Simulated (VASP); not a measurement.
VASP, PAW. Cohesive energy of Li2Se (antifluorite) (static; atoms at Hund's-rule spin).

```tsv
level	cohesive energy (eV/atom)
PBEsol	3.38
```

### Question
Estimate the cohesive energy from PBE-D3(BJ), PBE, r2SCAN.

### Answer

```
Item              Result
----------  ------------
PBE-D3(BJ)  3.49 eV/atom
PBE         3.22 eV/atom
r2SCAN      3.37 eV/atom
```

Only levels that ran to the end are used. Left out are those held back, those with too coarse a band path, GW runs whose mesh misses a band edge, hybrids' fits of cells that aren't cubic and levels without matching references; a question may draw on a part of the rest.
